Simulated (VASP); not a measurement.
A convergence study with VASP on Tl (hcp): a few settings are varied, all else stays as given below, so the limit is that of these other settings. The cell's lengths are 1 % over those of the tabulated start and one atom is moved, so it is off equilibrium.

```xyz
2
Lattice="1.7473 -3.0264 0.0000 1.7473 3.0264 0.0000 0.0000 0.0000 5.5752" Properties=species:S:1:pos:R:3 pbc="T T T"
Tl     1.7473     1.0088     1.3938
Tl     1.8079    -1.0088     4.1814
```

These are PBE GGA, VASP's PBE PAW potentials (set 64) (plane waves; VASP) values and carry that method's errors. The last row used: LREAL = Auto, 600 eV cut-off, 10×10×6 Γ-centred mesh, first-order Methfessel-Paxton smearing of 0.10 eV, potentials Tl_d.

| setting | E (eV/atom) | pressure (GPa) | largest force (eV/Å) | plane waves |
|---|---|---|---|---|
| ENCUT = 300, LREAL = .FALSE., PREC = Normal | -2.2218 | 1.28 | 0.019 | 709 |
| ENCUT = 400, LREAL = .FALSE., PREC = Normal | -2.2176 | 1.74 | 0.019 | 1092 |
| ENCUT = 500, LREAL = .FALSE., PREC = Normal | -2.2176 | 1.79 | 0.019 | 1516 |
| ENCUT = 600, LREAL = .FALSE., PREC = Normal | -2.2175 | 1.83 | 0.018 | 1985 |
| ENCUT = 500, LREAL = .FALSE., PREC = Accurate | -2.2176 | 1.79 | 0.019 | 1516 |
| ENCUT = 600, LREAL = .FALSE., PREC = Accurate | -2.2175 | 1.83 | 0.019 | 1985 |
| ENCUT = 300, LREAL = Auto, PREC = Normal | -2.2219 | 1.32 | 0.018 | 709 |
| ENCUT = 400, LREAL = Auto, PREC = Normal | -2.2185 | 1.74 | 0.011 | 1092 |
| ENCUT = 500, LREAL = Auto, PREC = Normal | -2.2186 | 1.78 | 0.027 | 1516 |
| ENCUT = 600, LREAL = Auto, PREC = Normal | -2.2183 | 1.86 | 0.014 | 1985 |
| ENCUT = 300, LREAL = Auto, PREC = Accurate | -2.2229 | 1.30 | 0.020 | 709 |
| ENCUT = 400, LREAL = Auto, PREC = Accurate | -2.2184 | 1.74 | 0.018 | 1092 |
| ENCUT = 500, LREAL = Auto, PREC = Accurate | -2.2183 | 1.79 | 0.019 | 1516 |
| ENCUT = 600, LREAL = Auto, PREC = Accurate | -2.2183 | 1.85 | 0.017 | 1985 |

Left out are rungs that failed or repeat a setting and relaxations that didn't move; long series are thinned to 24 rows.

The compound is Tl in the hcp structure. The cell was not relaxed at this level, it is distorted from the ideal structure.
